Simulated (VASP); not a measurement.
Calculation: PBE GGA, VASP's PBE PAW potentials (set 64) (plane waves; VASP).

Input for VASP

**POSCAR**
```
ZnCu
1
    2.8913440000     0.0000000000     0.0000000000
    0.0000000000     2.8913440000     0.0000000000
    0.0000000000     0.0000000000     2.8913440000
Zn Cu
1 1
Direct
  0.5000000000   0.5000000000   0.5000000000
  0.0000000000   0.0000000000   0.0000000000
```

File KPOINTS:
```
Regular mesh
0
gamma
11 11 11
0 0 0
```

### INCAR
```
! general
SYSTEM  = ZnCu
PREC    = Accurate
ENCUT   = 300
LREAL   = .False.
LASPH   = .True.

! electronic loop
EDIFF   = 1E-6
NELM    = 100
ALGO    = Normal
LMAXMIX = 4

! smearing
ISMEAR  = 0
SIGMA   = 0.1

! functional
GGA     = PE

! ions
ISIF    = 2

! output
LWAVE   = .False.
LCHARG  = .False.
```

POTCAR, in this order: Zn Cu (PBE.64 set). Program: vasp_std.

Output

### OUTCAR
```
 ion  position               nearest neighbor table
   1  0.500  0.500  0.500-   2 2.50   2 2.50   2 2.50   2 2.50   2 2.50   2 2.50   2 2.50   2 2.50
  LATTYP: Found a simple cubic cell.
 ALAT       =     2.8913440000
 Subroutine PRICEL returns:
 Original cell was already a primitive cell.
 Subroutine GETGRP returns: Found 48 space group operations
The static configuration has the point symmetry O_h .
The dynamic configuration has the point symmetry O_h .
 Subroutine INISYM returns: Found 48 space group operations
 Subroutine IBZKPT returns following result:
 Found     56 irreducible k-points:

 Following reciprocal coordinates:
            Coordinates               Weight
  0.000000  0.000000  0.000000      1.000000
  0.090909  0.000000  0.000000      6.000000
  0.181818  0.000000  0.000000      6.000000
  0.272727  0.000000  0.000000      6.000000
  0.363636  0.000000  0.000000      6.000000
  0.454545  0.000000  0.000000      6.000000
  0.090909  0.090909  0.000000     12.000000
  0.181818  0.090909  0.000000     24.000000
  0.272727  0.090909  0.000000     24.000000
  0.363636  0.090909  0.000000     24.000000
  0.454545  0.090909  0.000000     24.000000
  0.181818  0.181818  0.000000     12.000000
  0.272727  0.181818  0.000000     24.000000
  0.363636  0.181818  0.000000     24.000000
  0.454545  0.181818  0.000000     24.000000
  0.272727  0.272727  0.000000     12.000000
  0.363636  0.272727  0.000000     24.000000
  0.454545  0.272727  0.000000     24.000000
  0.363636  0.363636  0.000000     12.000000
  0.454545  0.363636  0.000000     24.000000
  0.454545  0.454545  0.000000     12.000000
  0.090909  0.090909  0.090909      8.000000
  0.181818  0.090909  0.090909     24.000000
  0.272727  0.090909  0.090909     24.000000
  0.363636  0.090909  0.090909     24.000000
...
```

### OSZICAR
```
       N       E                     dE             d eps       ncg     rms          rms(c)
DAV:   1     0.885187037802E+02    0.88519E+02   -0.83413E+03  1760   0.172E+03
DAV:   2    -0.417950843231E+01   -0.92698E+02   -0.90415E+02  1680   0.277E+02
DAV:   3    -0.607332518704E+01   -0.18938E+01   -0.18912E+01  2107   0.530E+01
DAV:   4    -0.608363033553E+01   -0.10305E-01   -0.10305E-01  1932   0.338E+00
DAV:   5    -0.608376055934E+01   -0.13022E-03   -0.13022E-03  2161   0.417E-01    0.993E+00
DAV:   6    -0.582134982021E+01    0.26241E+00   -0.16534E+01  1837   0.104E+02    0.576E+00
DAV:   7    -0.496696630305E+01    0.85438E+00   -0.36875E+00  1827   0.101E+02    0.248E+00
DAV:   8    -0.496642653751E+01    0.53977E-03   -0.15925E-01  2057   0.502E+00    0.135E+00
DAV:   9    -0.495645875684E+01    0.99678E-02   -0.17800E-02  2108   0.338E+00    0.620E-02
DAV:  10    -0.495646293003E+01   -0.41732E-05   -0.47722E-04  2310   0.241E-01    0.325E-02
DAV:  11    -0.495646461318E+01   -0.16831E-05   -0.10958E-05  2272   0.996E-02    0.789E-03
DAV:  12    -0.495646345560E+01    0.11576E-05   -0.13186E-06  1178   0.302E-02    0.142E-03
DAV:  13    -0.495646326142E+01    0.19418E-06   -0.27465E-07  1099   0.123E-02
   1 F= -.49564633E+01 E0= -.49553596E+01  d E =-.220740E-02
```

File OUTCAR:
```
------------------------ aborting loop because EDIFF is reached ----------------------------------------
  FORCE on cell =-STRESS in cart. coord.  units (eV):
  Direction    XX          YY          ZZ          XY          YZ          ZX
  --------------------------------------------------------------------------------------
  Total        1.3615200      1.3615200      1.3615200     -0.0000000     -0.0000000      0.0000000
  in kB       90.2475273     90.2475273     90.2475273     -0.0000000     -0.0000000      0.0000000
  external PRESSURE =      90.2475273 kB  Pullay stress =       0.0000000 kB
  volume of cell :       24.17
      direct lattice vectors                 reciprocal lattice vectors
     2.891344000  0.000000000  0.000000000     0.345859918  0.000000000  0.000000000
     0.000000000  2.891344000  0.000000000     0.000000000  0.345859918  0.000000000
     0.000000000  0.000000000  2.891344000     0.000000000  0.000000000  0.345859918
 POSITION                                       TOTAL-FORCE (eV/Angst)
 -----------------------------------------------------------------------------------
      1.44567      1.44567      1.44567         0.000000      0.000000      0.000000
      0.00000      0.00000      0.00000         0.000000      0.000000      0.000000
 -----------------------------------------------------------------------------------
    total drift:                                0.000000      0.000000      0.000000
  FREE ENERGIE OF THE ION-ELECTRON SYSTEM (eV)
  ---------------------------------------------------
  free  energy   TOTEN  =        -4.9564632614 eV

  energy  without entropy=       -4.9542558649  energy(sigma->0) =       -4.95535956
```
(Selected blocks of OUTCAR.)

At this cut-off the stress carries a Pulay error, which pulls relaxed volumes low.

The structure comes from a computed database's ZnCu entry; how it stands against other phases isn't given here. The cell was scaled from that entry's and not relaxed at this level: it is held compressed, as the pressure of about 90 kB shows. The run is one of a series of settings (KPOINTS 11×11×11 Γ-centred mesh against the base run), some of them coarse on purpose. The electron count is odd and the run is not spin-polarised, which forces a metal.
